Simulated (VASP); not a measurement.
Level of theory: PBE GGA, VASP's PBE PAW potentials (set 64) (plane waves; VASP).

VASP ran on this input.

### INCAR
```
ALGO = Normal   ! blocked Davidson
PREC = Accurate
SYSTEM = CsPbCl3
NELM = 100
ISIF = 3
EDIFF = 1E-6   ! SCF stop (eV)
GGA = PE   ! PBE
LASPH = .True.   ! aspherical one-centre terms
IBRION = 2   ! conjugate gradients
ISMEAR = 0   ! Gaussian
LCHARG = .False.
LMAXMIX = 4
LREAL = .False.   ! projection in real space or not
ENCUT = 520   ! plane-wave cut-off (eV)
LWAVE = .False.
SIGMA = 0.05   ! width (eV)
NSW = 60
EDIFFG = -0.02
```

File KPOINTS:
```
Automatic mesh
0
Gamma
4 4 4
0 0 0
```

**POSCAR**
```
CsPbCl3
1
    5.7135265850     0.0000000000    -0.0000000000
   -0.0000000000     5.7135265850     0.0000000000
    0.0000000000     0.0000000000     5.7135265850
Cs Pb Cl
1 1 3
Direct
  0.0000000000   0.0000000000   0.0000000000
  0.5000000000   0.5000000000   0.5000000000
  0.5000000000   0.0000000000   0.5000000000
  0.0000000000   0.5000000000   0.5000000000
  0.5000000000   0.5000000000   0.0000000000
```

POTCAR, in this order: Cs_sv Pb_d Cl (PBE.64 set). Program: vasp_std.

The run wrote:

### OUTCAR
```
 ion  position               nearest neighbor table
   1  0.000  0.000  0.000-
   2  0.500  0.500  0.500-   3 2.86   4 2.86   5 2.86   5 2.86   3 2.86   4 2.86
   3  0.500  0.000  0.500-   2 2.86   2 2.86
   4  0.000  0.500  0.500-   2 2.86   2 2.86
   5  0.500  0.500  0.000-   2 2.86   2 2.86
  LATTYP: Found a simple cubic cell.
 ALAT       =     5.7135265850
 Subroutine PRICEL returns:
 Original cell was already a primitive cell.
 Subroutine GETGRP returns: Found 48 space group operations
The static configuration has the point symmetry O_h .
The dynamic configuration has the point symmetry O_h .
 Subroutine INISYM returns: Found 48 space group operations
 Subroutine IBZKPT returns following result:
 Found     10 irreducible k-points:

 Following reciprocal coordinates:
            Coordinates               Weight
  0.000000  0.000000  0.000000      1.000000
  0.250000  0.000000  0.000000      6.000000
  0.500000  0.000000  0.000000      3.000000
  0.250000  0.250000  0.000000     12.000000
  0.500000  0.250000  0.000000     12.000000
  0.500000  0.500000  0.000000      3.000000
...
```

**OSZICAR**
```
       N       E                     dE             d eps       ncg     rms          rms(c)
DAV:   1     0.418872689345E+03    0.41887E+03   -0.19581E+04   520   0.154E+03
DAV:   2     0.317733976625E+02   -0.38710E+03   -0.37867E+03   650   0.340E+02
DAV:   3    -0.164786395775E+02   -0.48252E+02   -0.48015E+02   598   0.132E+02
DAV:   4    -0.184581892921E+02   -0.19795E+01   -0.19748E+01   720   0.353E+01
DAV:   5    -0.185100841879E+02   -0.51895E-01   -0.51873E-01   658   0.436E+00    0.498E+00
DAV:   6    -0.175801227560E+02    0.92996E+00   -0.19712E+00   710   0.149E+01    0.332E+00
DAV:   7    -0.175333521712E+02    0.46771E-01   -0.71966E-01   748   0.495E+00    0.188E+00
DAV:   8    -0.175481355998E+02   -0.14783E-01   -0.90677E-02   740   0.254E+00    0.284E-01
DAV:   9    -0.175461674649E+02    0.19681E-02   -0.24215E-02   736   0.117E+00    0.139E-01
DAV:  10    -0.175467857688E+02   -0.61830E-03   -0.23866E-03   628   0.325E-01    0.409E-02
DAV:  11    -0.175468655223E+02   -0.79753E-04   -0.18356E-04   682   0.110E-01    0.120E-02
DAV:  12    -0.175468698109E+02   -0.42886E-05   -0.29456E-05   676   0.604E-02    0.921E-03
DAV:  13    -0.175468686143E+02    0.11966E-05   -0.43653E-06   592   0.111E-02    0.206E-03
DAV:  14    -0.175468687227E+02   -0.10837E-06   -0.73090E-07   358   0.763E-03
   1 F= -.17546869E+02 E0= -.17546869E+02  d E =-.175469E+02
       N       E                     dE             d eps       ncg     rms          rms(c)
DAV:   1    -0.175790133091E+02   -0.32145E-01   -0.81836E-01   690   0.971E+00    0.986E-01
DAV:   2    -0.175529042520E+02    0.26109E-01   -0.57074E-02   660   0.228E+00    0.321E-01
DAV:   3    -0.175488604490E+02    0.40438E-02   -0.15522E-02   666   0.123E+00    0.149E-01
DAV:   4    -0.175487203105E+02    0.14014E-03   -0.62417E-04   758   0.220E-01    0.571E-02
DAV:   5    -0.175486945466E+02    0.25764E-04   -0.95414E-05   696   0.803E-02    0.209E-02
DAV:   6    -0.175486886963E+02    0.58502E-05   -0.70224E-06   542   0.257E-02    0.425E-03
DAV:   7    -0.175486878902E+02    0.80616E-06   -0.81436E-07   394   0.110E-02
   2 F= -.17548688E+02 E0= -.17548688E+02  d E =-.181917E-02
```

### OUTCAR
```
------------------------ aborting loop because EDIFF is reached ----------------------------------------
  FORCE on cell =-STRESS in cart. coord.  units (eV):
  Direction    XX          YY          ZZ          XY          YZ          ZX
  --------------------------------------------------------------------------------------
  Total        0.0669445      0.0669445      0.0669445     -0.0000000     -0.0000000      0.0000000
  in kB        0.5697388      0.5697388      0.5697388     -0.0000000     -0.0000000      0.0000000
  external PRESSURE =       0.5697388 kB  Pullay stress =       0.0000000 kB
  volume of cell :      188.26
      direct lattice vectors                 reciprocal lattice vectors
     5.731256784  0.000000000 -0.000000000     0.174481800 -0.000000000 -0.000000000
     0.000000000  5.731256784  0.000000000    -0.000000000  0.174481800  0.000000000
     0.000000000 -0.000000000  5.731256784     0.000000000 -0.000000000  0.174481800
 POSITION                                       TOTAL-FORCE (eV/Angst)
 -----------------------------------------------------------------------------------
      0.00000      0.00000      0.00000         0.000000      0.000000      0.000000
      2.86563      2.86563      2.86563        -0.000000     -0.000000      0.000000
      2.86563     -0.00000      2.86563         0.000000      0.000000      0.000000
      0.00000      2.86563      2.86563        -0.000000      0.000000      0.000000
      2.86563      2.86563      0.00000         0.000000      0.000000      0.000000
 -----------------------------------------------------------------------------------
    total drift:                                0.000000     -0.000000     -0.000000
  FREE ENERGIE OF THE ION-ELECTRON SYSTEM (eV)
  ---------------------------------------------------
  free  energy   TOTEN  =       -17.5486878902 eV

  energy  without entropy=      -17.5486878902  energy(sigma->0) =      -17.54868789

 reached required accuracy - stopping structural energy minimisation
```
(Selected blocks of OUTCAR.)

CONTCAR:
```
CsPbCl3
   1.00000000000000
     5.7312567836904638    0.0000000000000000   -0.0000000000000000
     0.0000000000000000    5.7312567836904638    0.0000000000000000
     0.0000000000000000   -0.0000000000000000    5.7312567836904638
  Cs              Pb              Cl
     1     1     3
Direct
     0.0000000000000000    0.0000000000000000    0.0000000000000000
     0.5000000000000000    0.5000000000000000    0.5000000000000000
     0.5000000000000000    0.0000000000000000    0.5000000000000000
     0.0000000000000000    0.5000000000000000    0.5000000000000000
     0.5000000000000000    0.5000000000000000    0.0000000000000000
```

OUTCAR:
```
 val. band max:        0.9832292080   @ k =   0.5000   0.5000   0.5000

 cond. band min:       3.1883195279   @ k =   0.5000   0.5000   0.5000


 Fermi energy:         1.2795940326

 k-point     1 :       0.0000    0.0000    0.0000
  band No.  band energies     occupation
      1     -20.0580      2.00000
      2     -15.5397      2.00000
      3     -15.5397      2.00000
      4     -15.3801      2.00000
      5     -15.3801      2.00000
      6     -15.3801      2.00000
      7     -13.5672      2.00000
      8     -12.8821      2.00000
      9     -12.8821      2.00000
     10      -6.8442      2.00000
     11      -6.8442      2.00000
     12      -6.8442      2.00000
     13      -5.4846      2.00000
     14      -3.0515      2.00000
     15      -3.0515      2.00000
     16      -3.0515      2.00000
     17      -1.1484      2.00000
     18      -1.1484      2.00000
     19      -1.1484      2.00000
     20      -1.0705      2.00000
     21      -1.0705      2.00000
     22      -1.0705      2.00000
     23       4.6456      0.00000
     24       5.7201      0.00000
     25       5.7201      0.00000
     26       6.6066      0.00000

 k-point     2 :       0.2500    0.0000    0.0000
  band No.  band energies     occupation
      1     -20.0573      2.00000
      2     -15.5396      2.00000
      3     -15.5044      2.00000
      4     -15.3806      2.00000
      5     -15.3806      2.00000
      6     -15.3801      2.00000
      7     -13.5031      2.00000
      8     -13.0068      2.00000
      9     -12.8813      2.00000
     10      -6.8413      2.00000
     11      -6.8371      2.00000
     12      -6.8371      2.00000
     13      -5.9500      2.00000
     14      -3.0152      2.00000
     15      -3.0152      2.00000
     16      -2.1465      2.00000
     17      -1.1977      2.00000
     18      -1.1946      2.00000
     19      -1.1946      2.00000
     20      -1.1148      2.00000
     21      -1.1148      2.00000
     22      -1.0217      2.00000
...
```

Unless said otherwise, spin-orbit coupling is left out, though it shifts the bands of the heavy elements here.

The compound is CsPbCl3 in the cubic perovskite structure, the ideal cubic form; the compound distorts at low or room temperature. This run relaxes it. Symmetry was kept, so distortions that lower it aren't found. The start is the result of an earlier pass.
